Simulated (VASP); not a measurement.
# AsRu (Fm-3m) in VASP: single point with HSE06

Aim: the single point of AsRu with HSE06.

Program: VASP 6.6.1. These are calculated values, not measurements. Logs are shortened: lines on timing, memory, paths and dates and some standing lists are left out, and cuts for length are marked.

## (1) The cell of the first run

The structure is cubic, space group Fm-3m (No. 225). Conventional cell: a = 5.302 Å, b = 5.302 Å, c = 5.302 Å, α = 90.00°, β = 90.00°, γ = 90.00°. Within 3.5 Å of Ru (site symmetry m-3m) lie 6 As at 2.65 Å. As (site symmetry m-3m) has 6 Ru at 2.65 Å within 3.5 Å.

## (2) Single point, HSE06

POSCAR

```
AsRu
1.0
    0.0000000000      2.6509770000      2.6509770000
    2.6509770000      0.0000000000      2.6509770000
    2.6509770000      2.6509770000      0.0000000000
Ru As
1 1
Direct
    0.0000000000      0.0000000000      0.0000000000
    0.5000000000      0.5000000000      0.5000000000
```

INCAR.step1

```
SYSTEM = AsRu
PREC     = Accurate       ! precision mode
ENCUT    = 400            ! plane-wave cutoff, eV
EDIFF    = 1E-5           ! SCF threshold, eV
ISMEAR   = -1             ! smearing method
SIGMA    = 0.1            ! smearing width, eV
LREAL    = .False.        ! projectors in reciprocal space
LASPH    = .True.         ! aspherical terms in the spheres
NELM     = 120            ! most SCF steps
ALGO     = Normal         ! electronic algorithm
ISIF     = 2              ! what is computed and relaxed
LWAVE    = .True.         ! write WAVECAR
LCHARG   = .False.        ! write CHGCAR
NBANDS   = 16             ! bands
GGA      = PE             ! functional
GGA_COMPAT= .False.
```

INCAR.step2

```
SYSTEM = AsRu
PREC     = Accurate       ! precision mode
ENCUT    = 400            ! plane-wave cutoff, eV
EDIFF    = 1E-6           ! SCF threshold, eV
ISMEAR   = -1             ! smearing method
SIGMA    = 0.1            ! smearing width, eV
LREAL    = .False.        ! projectors in reciprocal space
LASPH    = .True.         ! aspherical terms in the spheres
NELM     = 120            ! most SCF steps
ALGO     = Normal         ! electronic algorithm
ISIF     = 2              ! what is computed and relaxed
LWAVE    = .False.        ! write WAVECAR
LCHARG   = .False.        ! write CHGCAR
GGA      = PE             ! functional
LHFCALC  = .True.         ! exact exchange
HFSCREEN = 0.2079         ! screening, 1/A
PRECFOCK = Normal       
NBANDS   = 16             ! bands
ISTART   = 1            
GGA_COMPAT= .False.
```

KPOINTS

```
regular mesh
0
Gamma
  4 4 4
  0 0 0
```

Potentials or basis: VASP PAW PBE potentials, release 64 (Ru_pv, As).

Command:

```bash
> cat potpaw_PBE.64/Ru_pv/POTCAR potpaw_PBE.64/As/POTCAR > POTCAR
> cp INCAR.step1 INCAR
> mpirun -np 1 vasp_std > vasp.out
> cp INCAR.step2 INCAR
> mpirun -np 1 vasp_std > vasp.out
```

OUTCAR:

```text
SYSTEM = AsRu
   PREC = Accurate
   ENCUT = 400
   EDIFF = 1E-6
   ISMEAR = -1
   LREAL = .False.
   LASPH = .True.
   NELM = 120
   ISIF = 2
   GGA = PE
   LHFCALC = .True.
   HFSCREEN = 0.2079
   PRECFOCK = Normal
   ISTART = 1

 ion  position               nearest neighbor table
   1  0.000  0.000  0.000-   2 2.65   2 2.65   2 2.65   2 2.65   2 2.65   2 2.65
   2  0.500  0.500  0.500-   1 2.65   1 2.65   1 2.65   1 2.65   1 2.65   1 2.65

  LATTYP: Found a face centered cubic cell.
 ALAT       =     5.3019540000

  Lattice vectors:

 A1 = (   0.0000000000,   2.6509770000,   2.6509770000)
 A2 = (   2.6509770000,   0.0000000000,   2.6509770000)
 A3 = (   2.6509770000,   2.6509770000,   0.0000000000)

Analysis of symmetry for initial positions (statically):
=====================================================================
 Subroutine PRICEL returns:
 Original cell was already a primitive cell.

 Routine SETGRP: Setting up the symmetry group for a
 face centered cubic supercell.

 Subroutine GETGRP returns: Found 48 space group operations
 (whereof 48 operations were pure point group operations)
 out of a pool of 48 trial point group operations.

The static configuration has the point symmetry O_h .

Analysis of symmetry for dynamics (positions and initial velocities):
=====================================================================
 Subroutine PRICEL returns:
 Original cell was already a primitive cell.

 Routine SETGRP: Setting up the symmetry group for a
 face centered cubic supercell.

 Subroutine GETGRP returns: Found 48 space group operations
 (whereof 48 operations were pure point group operations)
 out of a pool of 48 trial point group operations.

The dynamic configuration has the point symmetry O_h .

 Subroutine INISYM returns: Found 48 space group operations
 (whereof 48 operations are pure point group operations),
 and found     1 'primitive' translations

----------------------------------------------------------------------------------------

                                     Primitive cell

  volume of cell :      37.2604

  direct lattice vectors                    reciprocal lattice vectors
     0.000000000  2.650977000  2.650977000    -0.188609709  0.188609709  0.188609709
     2.650977000  0.000000000  2.650977000     0.188609709 -0.188609709  0.188609709
     2.650977000  2.650977000  0.000000000     0.188609709  0.188609709 -0.188609709

  length of vectors
     3.749047627  3.749047627  3.749047627     0.326681598  0.326681598  0.326681598

  position of ions in fractional coordinates (direct lattice)
     0.000000000  0.000000000  0.000000000
     0.500000000  0.500000000  0.500000000

  ion indices of the primitive-cell ions
   primitive index   ion index
                 1           1
                 2           2

----------------------------------------------------------------------------------------

 KPOINTS: regular mesh

Automatic generation of k-mesh.
 Grid dimensions read from file:
 generate k-points for:    4    4    4

 Generating k-lattice:

  Cartesian coordinates                     Fractional coordinates (reciprocal lattice)
    -0.047152427  0.047152427  0.047152427     0.250000000  0.000000000  0.000000000
     0.047152427 -0.047152427  0.047152427     0.000000000  0.250000000  0.000000000
     0.047152427  0.047152427 -0.047152427     0.000000000  0.000000000  0.250000000

  Length of vectors
     0.081670400  0.081670400  0.081670400

  Shift w.r.t. Gamma in fractional coordinates (k-lattice)
     0.000000000  0.000000000  0.000000000

 Subroutine IBZKPT returns following result:
 ===========================================

 Found      8 irreducible k-points:

 Following reciprocal coordinates:
            Coordinates               Weight
  0.000000  0.000000  0.000000      1.000000
  0.250000  0.000000  0.000000      8.000000
  0.500000  0.000000  0.000000      4.000000
  0.250000  0.250000  0.000000      6.000000
  0.500000  0.250000  0.000000     24.000000
 -0.250000  0.250000  0.000000     12.000000
  0.500000  0.500000  0.000000      3.000000
 -0.250000  0.500000  0.250000      6.000000
   k-points           NKPTS =      8   k-points in BZ     NKDIM =     64   number of bands    NBANDS=     16
   number of dos      NEDOS =    301   number of ions     NIONS =      2
   total plane-waves  NPLWV =  13824
   dimension x,y,z NGX =    24 NGY =   24 NGZ =   24
   dimension x,y,z NGXF=    48 NGYF=   48 NGZF=   48
   ions per type =               1   1
   NGX,Y,Z   is equivalent  to a cutoff of  10.64, 10.64, 10.64 a.u.
   NGXF,Y,Z  is equivalent  to a cutoff of  21.28, 21.28, 21.28 a.u.
 SYSTEM =  AsRu
   PREC   = accura    normal or accurate (medium, high low for compatibility)
   ISTART =      1    job   : 0-new  1-cont  2-samecut
   ICHARG =      0    charge: 1-file 2-atom 10-const
   ISPIN  =      1    spin polarized calculation?
   LNONCOLLINEAR =      F non collinear calculations
   LSORBIT =      F    spin-orbit coupling
   LASPH  =      T    aspherical Exc in radial PAW
   ENCUT  =  400.0 eV  29.40 Ry    5.42 a.u.   6.11  6.11  6.11*2*pi/ulx,y,z
   NELM   =    120;   NELMIN=  2; NELMDL=  0     # of ELM steps
   EDIFF  = 0.1E-05   stopping-criterion for ELM
   LREAL  =      F    real-space projection
   EDIFFG = 0.1E-04   stopping-criterion for IOM
   NSW    =      0    number of steps for IOM
   IBRION =     -1    ionic relax: 0-MD 1-quasi-New 2-CG
   NFREE  =      0    steps in history (QN), initial steepest desc. (CG)
   ISIF   =      2    stress and relaxation
   ISYM   =      3    0-nonsym 1-usesym 2-fastsym
   POTIM  = 0.5000    time-step for ionic-motion
   TEBEG  =    0.0;   TEEND  =   0.0 temperature during run
   PSTRESS=    0.0 pullay stress
   NELECT =      19.0000    total number of electrons
   NUPDOWN=      -1.0000    fix difference up-down
   EMIN   =  10.00;   EMAX   =-10.00  energy-range for DOS
   EFERMI =   0.00;   METHOD = LEGACY
   ISMEAR =    -1;   SIGMA  =   0.10  broadening in eV -4-tet -1-fermi 0-gaus
   EFERMI_NEDOS =   21; number of points for ismear=-14 and -15
   IALGO  =     38    algorithm
   IMIX   =      1    mixing-type and parameters
     AMIX     =   0.40;   BMIX     =  1.00
     AMIX_MAG =   1.60;   BMIX_MAG =  1.00
  volume/ion in A,a.u.               =      18.63       125.72
  Fermi-wavevector in a.u.,A,eV,Ry     =   1.307907  2.471585 23.274395  1.710620
  Thomas-Fermi vector in A             =   2.438610
   LORBIT       =      0    0 simple, 1 ext, 2 COOP (PROOUT), +10 PAW based schemes
   GGA     = PE    functional components
   LHFCALC =     T    Hartree Fock is set to
   PRECFOCK=normal    Normal, Fast or Accurate (Low or Medium for compatibility)
   ENCUT4O =  -1.0   cutoff for four orbital integrals eV
   NKREDX  =     1    reduce k-point grid by
   NKREDY  =     1    reduce k-point grid by
   NKREDZ  =     1    reduce k-point grid by
   AEXX    =    0.2500 exact exchange contribution
   HFSCREEN=    0.2079 screening length (either q_TF or 0.3 A-1)
   HFSCREENC=   0.2079 screening length for correlation (either q_TF or 0.3 A-1)
   ENCUTFOCK=  -1.0 apply spherical cutoff to Coloumb kernel
   IVDW    =     0    specifies the selected vdW correction
   LEPSILON=     F    determine dielectric tensor
   LRPA    =     F    only Hartree local field effects (RPA)
 non-spin polarized calculation
  energy-cutoff  :      400.00
  volume of cell :       37.26
 maximum number of plane-waves:       700
  NGX = 20; NGY = 20; NGZ = 20

 number of electron      19.0000016 magnetization

 Free energy of the ion-electron system (eV)
  ---------------------------------------------------
  ext. energy  EPLUGINS =         0.00000000
  ---------------------------------------------------
  free energy    TOTEN  =       -15.62973521 eV

  energy without entropy =      -15.55207914  energy(sigma->0) =      -15.59090718

 E-fermi :   6.6448     XC(G=0):  -9.3740

 val. band max:        6.6194390337   @ k =   0.2500   0.0000   0.0000
 cond. band min:       6.8449913418   @ k =   0.5000   0.0000   0.0000
 fundamental gap:      0.2255523082
 Fermi energy:         6.6448396846

 k-point     1 :       0.0000    0.0000    0.0000
  band No.  band energies     occupation
      1     -38.1153      2.00000
      2     -38.1153      2.00000
      3     -38.1153      2.00000
      4      -7.1123      2.00000
      5       4.4743      2.00000
      6       4.4743      2.00000
[... 8 lines left out ...]
     15      19.6682      0.00000
     16      19.6682      0.00000

 k-point     2 :       0.2500    0.0000    0.0000
  band No.  band energies     occupation
      1     -38.1340      2.00000
      2     -38.1194      2.00000
      3     -38.1194      2.00000
      4      -6.2442      2.00000
      5       2.5738      2.00000
      6       3.4923      2.00000
[... 8 lines left out ...]
     15      17.4695      0.00000
     16      17.5394      0.00000

 k-point     3 :       0.5000    0.0000    0.0000
  band No.  band energies     occupation
      1     -38.1519      2.00000
      2     -38.1231      2.00000
      3     -38.1231      2.00000
      4      -4.9293      2.00000
      5       0.1470      2.00000
      6       2.6129      2.00000
[... 8 lines left out ...]
     15      14.8259      0.00000
     16      21.0330      0.00000

 k-point     4 :       0.2500    0.2500    0.0000
  band No.  band energies     occupation
      1     -38.1317      2.00000
      2     -38.1263      2.00000
      3     -38.1263      2.00000
      4      -6.0988      2.00000
      5       2.1652      2.00000
      6       3.8878      2.00000
[... 8 lines left out ...]
     15      18.1144      0.00000
     16      18.8145      0.00000

 k-point     5 :       0.5000    0.2500    0.0000
  band No.  band energies     occupation
      1     -38.1474      2.00000
      2     -38.1335      2.00000
      3     -38.1296      2.00000
      4      -5.1239      2.00000
      5       1.3447      2.00000
      6       2.6058      2.00000
[... 8 lines left out ...]
     15      18.2447      0.00000
     16      18.6788      0.00000

 k-point     6 :      -0.2500    0.2500    0.0000
  band No.  band energies     occupation
      1     -38.1421      2.00000
      2     -38.1350      2.00000
      3     -38.1228      2.00000
      4      -5.2959      2.00000
      5       1.2822      2.00000
      6       2.7346      2.00000
[... 8 lines left out ...]
     15      16.8968      0.00000
     16      18.5131      0.00000

 k-point     7 :       0.5000    0.5000    0.0000
  band No.  band energies     occupation
      1     -38.1518      2.00000
      2     -38.1356      2.00000
      3     -38.1356      2.00000
      4      -5.2669      2.00000
      5       2.0656      2.00000
      6       3.3674      2.00000
[... 8 lines left out ...]
     15      21.2275      0.00000
     16      23.3028      0.00000

 k-point     8 :      -0.2500    0.5000    0.2500
  band No.  band energies     occupation
      1     -38.1437      2.00000
      2     -38.1437      2.00000
      3     -38.1336      2.00000
      4      -4.9714      2.00000
      5       2.3921      2.00000
      6       2.3921      2.00000
[... 8 lines left out ...]
     15      17.2213      0.00000
     16      17.2213      0.00000

------------------------ aborting loop because EDIFF is reached ----------------------------------------

  FORCE on cell =-STRESS in cart. coord.  units (eV):
  Direction    XX          YY          ZZ          XY          YZ          ZX
  --------------------------------------------------------------------------------------
  -------------------------------------------------------------------------------------
  Total       -5.1943765     -5.1943765     -5.1943765     -0.0000000      0.0000000     -0.0000000
  in kB     -223.3552315   -223.3552315   -223.3552315     -0.0000000      0.0000000     -0.0000000
  external PRESSURE =    -223.3552315 kB  Pullay stress =       0.0000000 kB

 VOLUME and BASIS-vectors are now :
 -----------------------------------------------------------------------------
  energy-cutoff  :      400.00
  volume of cell :       37.26
      direct lattice vectors                 reciprocal lattice vectors
     0.000000000  2.650977000  2.650977000    -0.188609709  0.188609709  0.188609709
     2.650977000  0.000000000  2.650977000     0.188609709 -0.188609709  0.188609709
     2.650977000  2.650977000  0.000000000     0.188609709  0.188609709 -0.188609709

 POSITION                                       TOTAL-FORCE (eV/Angst)
 -----------------------------------------------------------------------------------
      0.00000      0.00000      0.00000        -0.000000      0.000000     -0.000000
      2.65098      2.65098      2.65098         0.000000     -0.000000      0.000000
 -----------------------------------------------------------------------------------
    total drift:                                0.000001      0.000001      0.000001

  FREE ENERGIE OF THE ION-ELECTRON SYSTEM (eV)
  ---------------------------------------------------
  free  energy   TOTEN  =       -15.6297352070 eV

  energy  without entropy=      -15.5520791440  energy(sigma->0) =      -15.59090718
```

Wall time 5.8 min (1 thread of Intel Xeon 8481C, shared host); peak memory 0.25 GiB.

Results:

```yaml
Free_energy: -15.6297 eV
Pressure: -22.3 GPa
Band_gap_on_the_k_mesh: zero (an odd number of electrons rules out a gap without spin polarisation)
```

Levels at points of the mesh, in eV from the Fermi level:
| k point | band 5 | band 6 | band 7 | band 8 | band 9 | band 10 | band 11 | band 12 | band 13 | band 14 |
| --- | --- | --- | --- | --- | --- | --- | --- | --- | --- | --- |
| (0.00, 0.00, 0.00) | -2.17 | -2.17 | -2.17 | -1.33 | -1.33 | 1.16 | 1.16 | 1.16 | 6.11 | 10.69 |
| (0.50, 0.00, 0.00) | -6.50 | -4.03 | -4.03 | -0.89 | -0.89 | 0.20 | 5.18 | 6.07 | 6.07 | 8.18 |
| (0.50, 0.50, 0.00) | -4.58 | -3.28 | -1.28 | -1.28 | -0.66 | -0.55 | -0.55 | 1.66 | 4.23 | 9.78 |

Caveat: the k points lie up to 0.51 Å⁻¹ apart, too coarse for converged energies and pressures of a metal; the PAW data sets were made with another functional, which shifts forces and pressure a little; an odd number of electrons without spin polarisation forces a metal; a magnetic or distorted state may lie lower.

The gap in the log of VASP goes by the Fermi energy; the results here count the filled bands.